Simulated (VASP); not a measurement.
# Th2N3: single point with PBEsol

Th2N3:

```
Th N
1.0
     1.86816    1.07858    8.14303
    -1.86816    1.07858    8.14303
     0.00000   -2.15716    8.14303
Th N
2 3
Direct
  0.39707 0.39707 0.39707
  0.60293 0.60293 0.60293
  0.00000 0.00000 0.00000
  0.24176 0.24176 0.24176
  0.75824 0.75824 0.75824
```

The cell comes from a database or a generator and needn't be the stable form of this composition.

| Property | Result |
| --- | --- |
| Program | VASP 6.6.1 |
| Task | single point |
| Functional | PBEsol |
| Potentials or basis | VASP PAW PBE potentials, release 64 (Th, N) |
| Cutoff | 520 eV |
| k mesh | 10 × 10 × 10 |
| Occupations | gaussian, width 0.05 eV |
| Spin | no spin polarisation |

* Pressure: 0.2 GPa
* Largest force: 0.058 eV/Å
* Band gap on the k mesh: none (metal or under the smearing width)

Forces on the atoms (eV/Å):
```
Th   0.000  0.000 -0.030
Th   0.000  0.000  0.030
N    0.000  0.000  0.000
N    0.000  0.000 -0.058
N    0.000  0.000  0.058
```

Stress tensor (GPa, compression positive):
```
 0.37  0.00  0.00
 0.00  0.37  0.00
 0.00  0.00 -0.03
```

Levels at points of the mesh, in eV from the Fermi level:
```csv
k point,band 18,band 19,band 20,band 21,band 22,band 23
"(0.00, 0.00, 0.00)",-0.75,-0.44,-0.44,2.59,3.52,3.62
"(0.50, 0.00, 0.00)",-0.24,-0.11,0.09,2.73,3.90,4.10
"(0.50, 0.50, 0.00)",-0.40,-0.03,0.07,2.78,3.75,4.04
"(0.50, 0.50, 0.50)",-1.00,-0.45,-0.45,2.77,3.57,3.61
```

It took 29 min on 1 thread of Intel(R) Xeon(R) 6975P-C (Granite Rapids) (shared host), peak memory 0.82 GiB.

Caveat: the PAW data sets were made with another functional, which shifts forces and pressure a little; spin-orbit coupling is left out, which moves the levels of the heavy elements.
